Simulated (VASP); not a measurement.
These are PBE GGA with D4 dispersion, VASP's PBE PAW potentials (set 64) (plane waves; VASP) values and carry that method's errors.

VASP ran on this input.

**INCAR**
```
SYSTEM = K2S
PREC = Accurate
ENCUT = 520
EDIFF = 1E-7
NELM = 100
ALGO = Normal
LREAL = .FALSE.
LASPH = .TRUE.
ISMEAR = -5
GGA = PE
IVDW = 13
LWAVE = .FALSE.
LCHARG = .TRUE.
LORBIT = 11
NEDOS = 601
ISIF = 2
LEFG = .TRUE.
```

### POSCAR
```
K2S
1
    0.0000000000     3.7050000000     3.7050000000
    3.7050000000     0.0000000000     3.7050000000
    3.7050000000     3.7050000000     0.0000000000
K S
2 1
Direct
  0.2500000000   0.2500000000   0.2500000000
  0.7500000000   0.7500000000   0.7500000000
  0.0000000000   0.0000000000   0.0000000000
```

**KPOINTS**
```
Regular mesh
0
gamma
 6 6 6
```

POTCAR, in this order: K_sv S (PBE.64 set). Program: vasp_std.

The resulting files:

**OSZICAR**
```
       N       E                     dE             d eps       ncg     rms          rms(c)
DAV:   1     0.154973711586E+03    0.15497E+03   -0.11156E+04   512   0.129E+03
DAV:   2     0.153948250840E+01   -0.15343E+03   -0.15158E+03   600   0.340E+02
DAV:   3    -0.105169802580E+02   -0.12056E+02   -0.12011E+02   976   0.720E+01
DAV:   4    -0.108495088505E+02   -0.33253E+00   -0.33246E+00   704   0.104E+01
DAV:   5    -0.108616963539E+02   -0.12188E-01   -0.12187E-01   872   0.136E+00    0.526E+00
DAV:   6    -0.948035989069E+01    0.13813E+01   -0.41987E+00   616   0.872E+00    0.464E+00
DAV:   7    -0.939989746771E+01    0.80462E-01   -0.11111E+00   648   0.389E+00    0.368E+00
DAV:   8    -0.941686538568E+01   -0.16968E-01   -0.22739E-01   592   0.210E+00    0.519E-01
DAV:   9    -0.941166101733E+01    0.52044E-02   -0.66267E-02   664   0.906E-01    0.495E-01
DAV:  10    -0.941672186842E+01   -0.50609E-02   -0.72648E-03   560   0.405E-01    0.135E-01
DAV:  11    -0.941713343681E+01   -0.41157E-03   -0.24016E-03   672   0.181E-01    0.394E-02
DAV:  12    -0.941737794691E+01   -0.24451E-03   -0.92156E-04   552   0.114E-01    0.563E-02
DAV:  13    -0.941736608631E+01    0.11861E-04   -0.10464E-04   784   0.337E-02    0.167E-02
DAV:  14    -0.941736603002E+01    0.56288E-07   -0.55003E-06   584   0.900E-03    0.340E-03
DAV:  15    -0.941736620066E+01   -0.17064E-06   -0.19595E-07   552   0.276E-03    0.148E-03
DAV:  16    -0.941736636880E+01   -0.16814E-06   -0.14269E-07   456   0.195E-03    0.605E-04
DAV:  17    -0.941736637526E+01   -0.64572E-08   -0.11962E-08   544   0.586E-04
   1 F= -.97066965E+01 E0= -.97066965E+01  d E =0.000000E+00
```

### OUTCAR
```
------------------------ aborting loop because EDIFF is reached ----------------------------------------
  Edisp (eV):   -0.28933
  FORCE on cell =-STRESS in cart. coord.  units (eV):
  Direction    XX          YY          ZZ          XY          YZ          ZX
  --------------------------------------------------------------------------------------
  Total      -0.02043    -0.02043    -0.02043     0.00000    -0.00000    -0.00000
  in kB      -0.32176    -0.32176    -0.32176     0.00000    -0.00000    -0.00000
  external pressure =       -0.32 kB  Pullay stress =        0.00 kB
  volume of cell :      101.72
      direct lattice vectors                 reciprocal lattice vectors
     0.000000000  3.705000000  3.705000000    -0.134952767  0.134952767  0.134952767
     3.705000000  0.000000000  3.705000000     0.134952767 -0.134952767  0.134952767
     3.705000000  3.705000000  0.000000000     0.134952767  0.134952767 -0.134952767
  FREE ENERGIE OF THE ION-ELECTRON SYSTEM (eV)
  ---------------------------------------------------
  free  energy   TOTEN  =        -9.7066965017 eV

  energy  without entropy=       -9.7066965017  energy(sigma->0) =       -9.70669650

 total charge

# of ion       s       p       d       tot
------------------------------------------
    1        1.966   5.577   0.035   7.578
    2        1.966   5.577   0.035   7.578
    3        1.315   2.399   0.000   3.713
--------------------------------------------------
tot          5.247  13.554   0.070  18.870

 Electric field gradients after diagonalization (V/A^2)
 (convention: |V_zz| > |V_xx| > |V_yy|)
----------------------------------------------------------------------
 ion       V_xx      V_yy      V_zz     asymmetry (V_yy - V_xx)/ V_zz
----------------------------------------------------------------------
   1      -0.000    -0.000     0.001       0.000
   2      -0.000    -0.000     0.001       0.000
   3       0.000     0.000    -0.001       0.000
```
(Selected blocks of OUTCAR.)

**OUTCAR**
```
 val. band max:       -0.3543165374   @ k =   0.5000   0.5000   0.0000

 cond. band min:       2.0206372741   @ k =   0.0000   0.0000   0.0000


 Fermi energy:        -0.3492198764

 k-point     1 :       0.0000    0.0000    0.0000
  band No.  band energies     occupation
      1     -29.5779      2.00000
      2     -29.4964      2.00000
      3     -13.1713      2.00000
      4     -13.1713      2.00000
      5     -13.1713      2.00000
      6     -12.9353      2.00000
      7     -12.9353      2.00000
      8     -12.9353      2.00000
      9      -9.9666      2.00000
     10      -0.5473      2.00000
     11      -0.5473      2.00000
     12      -0.5473      2.00000
     13       2.0206      0.00000
     14       5.1103      0.00000
     15       5.1103      0.00000
     16       7.1109      0.00000

 k-point     2 :       0.1667    0.0000    0.0000
  band No.  band energies     occupation
      1     -29.5722      2.00000
      2     -29.5016      2.00000
      3     -13.1654      2.00000
      4     -13.1575      2.00000
      5     -13.1575      2.00000
      6     -12.9772      2.00000
      7     -12.9530      2.00000
      8     -12.9530      2.00000
      9      -9.9143      2.00000
     10      -0.7219      2.00000
     11      -0.5157      2.00000
     12      -0.5157      2.00000
     13       2.5650      0.00000
     14       5.1512      0.00000
     15       5.1512      0.00000
     16       6.5518      0.00000

 k-point     3 :       0.3333    0.0000    0.0000
  band No.  band energies     occupation
      1     -29.5568      2.00000
      2     -29.5160      2.00000
      3     -13.1580      2.00000
      4     -13.1185      2.00000
      5     -13.1185      2.00000
      6     -13.0519      2.00000
      7     -13.0001      2.00000
      8     -13.0001      2.00000
      9      -9.8160      2.00000
     10      -0.9179      2.00000
     11      -0.4519      2.00000
     12      -0.4519      2.00000
     13       3.5805      0.00000
...
```

The compound is K2S in the antifluorite structure. The cell was not relaxed at this level.
